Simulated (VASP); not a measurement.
Level of theory: PBE GGA, VASP's PBE PAW potentials (set 64) (plane waves; VASP 6.6.1).

The input files of a VASP run:

POSCAR:
```
AlB2
1
    1.5106765257    -2.6165680304     0.0000000000
    1.5106765257     2.6165680304     0.0000000000
    0.0000000000     0.0000000000     3.3086782869
Al B
1 2
Direct
  0.0000000000   1.0000000000   0.0000000000
  0.3333330000   0.6666670000   0.5000000000
  0.6666670000   0.3333330000   0.5000000000
```

**INCAR**
```
# general
SYSTEM  =  AlB2
PREC    =  Accurate
ENCUT   =  600
LREAL   =  .False.
LASPH   =  .True.

# electronic loop
EDIFF   =  1E-7
NELM    =  100
ALGO    =  Normal

# smearing
ISMEAR  =  1
SIGMA   =  0.1

# functional
GGA     =  PE

# ions
ISIF    =  2

# output
LWAVE   =  .False.
LCHARG  =  .False.
```

File KPOINTS:
```
Automatic mesh
0
Gamma
12 12 8
0 0 0
```

POTCAR, in this order: Al B (PBE.64 set). Program: vasp_std.

### Question
Estimate the energy per atom (σ→0), pressure, band gap (on the k-mesh).

### Answer

```json
{
  "energy per atom (σ→0)": "-5.762 eV/atom",
  "band gap (on the k-mesh)": "none (metal, semimetal or under 0.01 eV)",
  "pressure": "-2.55 GPa"
}
```

OSZICAR:
```
...
DAV:   6    -0.174748820474E+02    0.13309E+01   -0.29569E+00  1744   0.101E+01    0.251E+00
DAV:   7    -0.172869285937E+02    0.18795E+00   -0.95020E-01  2008   0.569E+00    0.875E-01
DAV:   8    -0.172847249104E+02    0.22037E-02   -0.13687E-02  1656   0.133E+00    0.168E-01
DAV:   9    -0.172845768184E+02    0.14809E-03   -0.10820E-03  2192   0.211E-01    0.696E-02
DAV:  10    -0.172845811914E+02   -0.43730E-05   -0.18210E-05  1976   0.443E-02    0.182E-02
DAV:  11    -0.172845816645E+02   -0.47313E-06   -0.22913E-06  2128   0.124E-02    0.345E-03
DAV:  12    -0.172845816250E+02    0.39508E-07   -0.29026E-08  1416   0.185E-03
   1 F= -.17284582E+02 E0= -.17284600E+02  d E =0.560768E-04
```

The compound is AlB2 in the AlB2 type structure. This cell was strained or had an atom moved on purpose. The electron count is odd and the run is not spin-polarised, which forces a metal.
